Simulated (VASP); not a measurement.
# Ge3PbN (Pm-3m) in VASP: a series of runs, part 2 of 2

VASP 6.6.1. Earlier steps stand in the parts before.

## 4. Single point, PBE (cell and atoms relaxed tightly for response)

The input, INCAR:

```
SYSTEM = Ge3PbN
ALGO = Fast ; EDIFF = 1E-6
ENCUT = 520 ; GGA = PE
ISIF = 2 ; ISMEAR = -1
LASPH = .TRUE. ; LCHARG = .FALSE.
LREAL = .FALSE. ; LWAVE = .FALSE.
NBANDS = 38 ; NELM = 100
PREC = Accurate ; SIGMA = 0.15
```

The input, KPOINTS:

```
k-points
0
G
  8 8 8
  0 0 0
```

The input, POSCAR:

```
Ge3PbN
1.0
    5.4303164978      0.0000000000      0.0000000000
    0.0000000000      5.4303164978      0.0000000000
    0.0000000000      0.0000000000      5.4303164978
Ge Pb N
3 1 1
Direct
    0.0000000000      0.5000000000      0.5000000000
    0.5000000000      0.0000000000      0.5000000000
    0.5000000000      0.5000000000      0.0000000000
    0.5000000000      0.5000000000      0.5000000000
    0.0000000000      0.0000000000      0.0000000000
```

Potentials or basis: VASP PAW PBE potentials, release 64 (Ge_d, Pb_d, N).

On the command line:

```
cat potpaw_PBE.64/Ge_d/POTCAR potpaw_PBE.64/Pb_d/POTCAR potpaw_PBE.64/N/POTCAR > POTCAR
mpirun -np 1 vasp_std > vasp.out
```

OUTCAR:

```text
SYSTEM = Ge3PbN
   EDIFF = 1E-6
   ENCUT = 520
   GGA = PE
   ISIF = 2
   ISMEAR = -1
   LASPH = .TRUE.
   LREAL = .FALSE.
   NELM = 100
   PREC = Accurate

 ion  position               nearest neighbor table
   1  0.000  0.500  0.500-   4 2.72   4 2.72
   2  0.500  0.000  0.500-   4 2.72   4 2.72
   3  0.500  0.500  0.000-   4 2.72   4 2.72
   4  0.500  0.500  0.500-   1 2.72   2 2.72   3 2.72   3 2.72   2 2.72   1 2.72
   5  0.000  0.000  0.000-

  LATTYP: Found a simple cubic cell.
 ALAT       =     5.4303164978

  Lattice vectors:

 A1 = (   5.4303164978,   0.0000000000,   0.0000000000)
 A2 = (   0.0000000000,   5.4303164978,   0.0000000000)
 A3 = (   0.0000000000,   0.0000000000,   5.4303164978)

Analysis of symmetry for initial positions (statically):
=====================================================================
 Subroutine PRICEL returns:
 Original cell was already a primitive cell.
[... 173 lines left out ...]
  free energy    TOTEN  =       -14.65752818 eV

  energy without entropy =      -14.31957941  energy(sigma->0) =      -14.48855379

 E-fermi :   1.9559     XC(G=0):  -8.3536

 val. band max:        1.9543060738   @ k =   0.3750   0.3750   0.2500
 cond. band min:       1.9986381045   @ k =   0.3750   0.3750   0.1250
 fundamental gap:      0.0443320308
 Fermi energy:         1.9558808956

 k-point     1 :       0.0000    0.0000    0.0000
  band No.  band energies     occupation
      1     -23.2894      2.00000
      2     -23.2894      2.00000
      3     -23.2855      2.00000
      4     -23.2855      2.00000
      5     -23.2855      2.00000
      6     -23.2840      2.00000
[... 973 lines left out ...]
     37       4.8319      0.00000
     38       5.6837      0.00000

 [... further k-points ...]

------------------------ aborting loop because EDIFF is reached ----------------------------------------

  FORCE on cell =-STRESS in cart. coord.  units (eV):
  Direction    XX          YY          ZZ          XY          YZ          ZX
  --------------------------------------------------------------------------------------
  -------------------------------------------------------------------------------------
  Total       -0.0152160     -0.0152160     -0.0152160      0.0000000      0.0000000      0.0000000
  in kB       -0.1522422     -0.1522422     -0.1522422      0.0000000      0.0000000      0.0000000
  external PRESSURE =      -0.1522422 kB  Pullay stress =       0.0000000 kB

 VOLUME and BASIS-vectors are now :
 -----------------------------------------------------------------------------
  energy-cutoff  :      520.00
  volume of cell :      160.13
      direct lattice vectors                 reciprocal lattice vectors
     5.430316498  0.000000000  0.000000000     0.184151329  0.000000000  0.000000000
     0.000000000  5.430316498  0.000000000     0.000000000  0.184151329  0.000000000
     0.000000000  0.000000000  5.430316498     0.000000000  0.000000000  0.184151329

 POSITION                                       TOTAL-FORCE (eV/Angst)
 -----------------------------------------------------------------------------------
      0.00000      2.71516      2.71516         0.000000      0.000000      0.000000
      2.71516      0.00000      2.71516         0.000000      0.000000      0.000000
      2.71516      2.71516      0.00000         0.000000      0.000000      0.000000
      2.71516      2.71516      2.71516         0.000000      0.000000      0.000000
      0.00000      0.00000      0.00000         0.000000      0.000000      0.000000
 -----------------------------------------------------------------------------------
    total drift:                               -0.000000     -0.000000     -0.000000

  FREE ENERGIE OF THE ION-ELECTRON SYSTEM (eV)
  ---------------------------------------------------
  free  energy   TOTEN  =       -14.6575281830 eV

  energy  without entropy=      -14.3195794059  energy(sigma->0) =      -14.48855379
```

Run time: 3.7 min. Hardware: 1 thread of AMD EPYC 9R45 (Zen 5), shared host; peak memory 0.34 GiB.

Results:

- Free energy: -14.6575 eV
- Pressure: 0.0 GPa
- Band gap on the k mesh: none (metal or under the smearing width)

## 5. Summary

| cell | k mesh | smearing | mesh quality | gap on the mesh (eV) | pressure (GPa) |
| --- | --- | --- | --- | --- | --- |
| Pm-3m, 31.7 Å³/atom | 8 × 8 × 8 | gaussian 0.1 eV | not flagged | none | 0.0 |
| Pm-3m, 13.4 Å³/atom | 4 × 4 × 4 | gaussian 0.1 eV | coarse | none | 181.9 |
| cell and atoms relaxed tightly for response | 8 × 8 × 8 | fermi-dirac 0.15 eV | not flagged | none | 0.0 |

Alike in all rows: task single point; level PBE; potentials or basis VASP PAW PBE potentials, release 64 (Ge_d, Pb_d, N); no spin polarisation; cutoff (eV) 520.

Caveats: some runs use coarse meshes; the pressure on the cell as given is tens of GPa (some runs).

Absolute energies hang on the potentials; compare differences alone.
